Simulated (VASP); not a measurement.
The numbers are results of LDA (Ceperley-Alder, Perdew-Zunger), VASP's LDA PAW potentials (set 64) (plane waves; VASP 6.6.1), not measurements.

A VASP calculation is set up with these files.

### KPOINTS
```
Regular mesh
0
gamma
5 7 7
```

File POSCAR:
```
HgTe
1
    6.3028408297     0.0000000000     0.0000000000
    0.0000000000     4.4736998372     0.0000000000
    0.0000000000     0.0000000000     4.6551061698
Hg Te
2 2
Direct
  0.0046488364   0.0000000000   0.0000000000
  0.5046488364   0.5000000000   0.5000000000
  0.2453511636   0.0000000000   0.5000000000
  0.7453511636   0.5000000000   0.0000000000
```

**INCAR**
```
! general
SYSTEM              = HgTe
PREC                = Accurate
ENCUT               = 500   ! plane-wave cut-off (eV)
LREAL               = .False.
LASPH               = .True.

! electronic loop
EDIFF               = 1E-6
NELM                = 100   ! most electronic steps
ALGO                = Normal
LMAXMIX             = 6

! smearing
ISMEAR              = 1
SIGMA               = 0.1   ! width (eV)

! ions
IBRION              = 2
NSW                 = 30
ISIF                = 3
EDIFFG              = -0.01   ! ionic stop

! output
LWAVE               = .False.
LCHARG              = .False.

! other
LATTICE_CONSTRAINTS = .FALSE. .FALSE. .TRUE.
```

POTCAR, in this order: Hg Te (LDA.64 set). Program: vasp_std.

The resulting files:

OUTCAR:
```
 ion  position               nearest neighbor table
   1  0.005  0.000  0.000-   4 2.77   4 2.77   3 2.78   3 2.78
   2  0.505  0.500  0.500-   3 2.77   3 2.77   4 2.78   4 2.78
   3  0.245  0.000  0.500-   2 2.77   2 2.77   1 2.78   1 2.78
   4  0.745  0.500  0.000-   1 2.77   1 2.77   2 2.78   2 2.78
  LATTYP: Found a simple orthorhombic cell.
 ALAT       =     4.4736998372
 B/A-ratio  =     1.0405495092
 C/A-ratio  =     1.4088653819
 Subroutine PRICEL returns following result:
  LATTYP: Found a body centered orthorhombic cell.
 ALAT       =     4.4736998372
 B/A-ratio  =     1.0405495092
 C/A-ratio  =     1.4088653819
 Subroutine GETGRP returns: Found  4 space group operations
The static configuration has the point symmetry C_2v.
The dynamic configuration has the point symmetry C_2v.
 Subroutine INISYM returns: Found  4 space group operations
 Subroutine IBZKPT returns following result:
 Found     48 irreducible k-points:

 Following reciprocal coordinates:
            Coordinates               Weight
  0.000000  0.000000  0.000000      1.000000
  0.200000  0.000000  0.000000      2.000000
  0.400000  0.000000  0.000000      2.000000
  0.000000  0.142857  0.000000      2.000000
  0.200000  0.142857  0.000000      4.000000
  0.400000  0.142857  0.000000      4.000000
  0.000000  0.285714  0.000000      2.000000
  0.200000  0.285714  0.000000      4.000000
  0.400000  0.285714  0.000000      4.000000
  0.000000  0.428571  0.000000      2.000000
  0.200000  0.428571  0.000000      4.000000
  0.400000  0.428571  0.000000      4.000000
  0.000000  0.000000  0.142857      2.000000
  0.200000  0.000000  0.142857      4.000000
  0.400000  0.000000  0.142857      4.000000
  0.000000  0.142857  0.142857      4.000000
  0.200000  0.142857  0.142857      8.000000
  0.400000  0.142857  0.142857      8.000000
  0.000000  0.285714  0.142857      4.000000
  0.200000  0.285714  0.142857      8.000000
  0.400000  0.285714  0.142857      8.000000
  0.000000  0.428571  0.142857      4.000000
  0.200000  0.428571  0.142857      8.000000
  0.400000  0.428571  0.142857      8.000000
  0.000000  0.000000  0.285714      2.000000
  0.200000  0.000000  0.285714      4.000000
  0.400000  0.000000  0.285714      4.000000
  0.000000  0.142857  0.285714      4.000000
  0.200000  0.142857  0.285714      8.000000
  0.400000  0.142857  0.285714      8.000000
  0.000000  0.285714  0.285714      4.000000
  0.200000  0.285714  0.285714      8.000000
  0.400000  0.285714  0.285714      8.000000
  0.000000  0.428571  0.285714      4.000000
  0.200000  0.428571  0.285714      8.000000
  0.400000  0.428571  0.285714      8.000000
  0.000000  0.000000  0.428571      2.000000
  0.200000  0.000000  0.428571      4.000000
  0.400000  0.000000  0.428571      4.000000
  0.000000  0.142857  0.428571      4.000000
   k-points           NKPTS =     48   k-points in BZ     NKDIM =     48   number of bands    NBANDS=     22
   number of dos      NEDOS =    301   number of ions     NIONS =      4
   total plane-waves  NPLWV =  62208
   dimension x,y,z NGX =    48 NGY =   36 NGZ =   36
   dimension x,y,z NGXF=    96 NGYF=   72 NGZF=   72
   ions per type =               2   2
   PREC   = accura    normal or accurate (medium, high low for compatibility)
   ISTART =      0    job   : 0-new  1-cont  2-samecut
   ICHARG =      2    charge: 1-file 2-atom 10-const
   ISPIN  =      1    spin polarized calculation?
   LNONCOLLINEAR =      F non collinear calculations
   LSORBIT =      F    spin-orbit coupling
...
```

### OSZICAR
```
       N       E                     dE             d eps       ncg     rms          rms(c)
DAV:   1     0.237644705696E+03    0.23764E+03   -0.15742E+04  2112   0.138E+03
DAV:   2     0.224149794508E+01   -0.23540E+03   -0.22922E+03  2370   0.320E+02
DAV:   3    -0.103435406079E+02   -0.12585E+02   -0.12510E+02  2478   0.737E+01
DAV:   4    -0.105172866693E+02   -0.17375E+00   -0.17365E+00  2730   0.802E+00
DAV:   5    -0.105188882716E+02   -0.16016E-02   -0.16015E-02  2562   0.801E-01    0.119E+01
DAV:   6    -0.100781567049E+02    0.44073E+00   -0.11841E+00  2298   0.130E+01    0.896E+00
DAV:   7    -0.100574377547E+02    0.20719E-01   -0.40567E-01  2250   0.394E+00    0.275E+00
DAV:   8    -0.100490429928E+02    0.83948E-02   -0.57458E-02  2250   0.262E+00    0.984E-01
DAV:   9    -0.100489577362E+02    0.85257E-04   -0.46483E-03  2412   0.690E-01    0.308E-01
DAV:  10    -0.100488036515E+02    0.15408E-03   -0.60530E-04  2400   0.241E-01    0.543E-02
DAV:  11    -0.100488045194E+02   -0.86793E-06   -0.22473E-04  2262   0.132E-01    0.519E-02
DAV:  12    -0.100488016143E+02    0.29052E-05   -0.13298E-05  2402   0.344E-02    0.413E-02
DAV:  13    -0.100487996628E+02    0.19514E-05   -0.82948E-06  2262   0.185E-02    0.181E-02
DAV:  14    -0.100487995556E+02    0.10728E-06   -0.16400E-06  1206   0.121E-02
   1 F= -.10048800E+02 E0= -.10048742E+02  d E =-.100488E+02
```

### OUTCAR
```
------------------------ aborting loop because EDIFF is reached ----------------------------------------
  FORCE on cell =-STRESS in cart. coord.  units (eV):
  Direction    XX          YY          ZZ          XY          YZ          ZX
  --------------------------------------------------------------------------------------
  Total        0.9849982      1.4426109     -0.0146988      0.0000000      0.0000000      0.0000000
  in kB       12.0230113     17.6086883     -0.1794158      0.0000000      0.0000000      0.0000000
  external PRESSURE =       9.8174279 kB  Pullay stress =       0.0000000 kB
  volume of cell :      131.26
      direct lattice vectors                 reciprocal lattice vectors
     6.302840830  0.000000000  0.000000000     0.158658616  0.000000000  0.000000000
     0.000000000  4.473699837  0.000000000     0.000000000  0.223528631  0.000000000
     0.000000000  0.000000000  4.655106170     0.000000000  0.000000000  0.214817872
 POSITION                                       TOTAL-FORCE (eV/Angst)
 -----------------------------------------------------------------------------------
      0.02930      0.00000      0.00000         0.003097     -0.000000      0.000000
      3.18072      2.23685      2.32755         0.003097      0.000000      0.000000
      1.54641      0.00000      2.32755        -0.003097     -0.000000     -0.000000
      4.69783      2.23685      0.00000        -0.003097     -0.000000     -0.000000
 -----------------------------------------------------------------------------------
    total drift:                                0.000730     -0.000000      0.000000
  FREE ENERGIE OF THE ION-ELECTRON SYSTEM (eV)
  ---------------------------------------------------
  free  energy   TOTEN  =       -10.0487995556 eV

  energy  without entropy=      -10.0486281857  energy(sigma->0) =      -10.04874243

 reached required accuracy - stopping structural energy minimisation
```
(Selected blocks of OUTCAR.)

The compound is HgTe in the zinc blende structure. This cell is strained bulk without vacuum, standing for a (110) film: the first two axes are held at in-plane strains of about -2 % each (not exactly equal when measured from a cubic cell), and the third is free to relax.
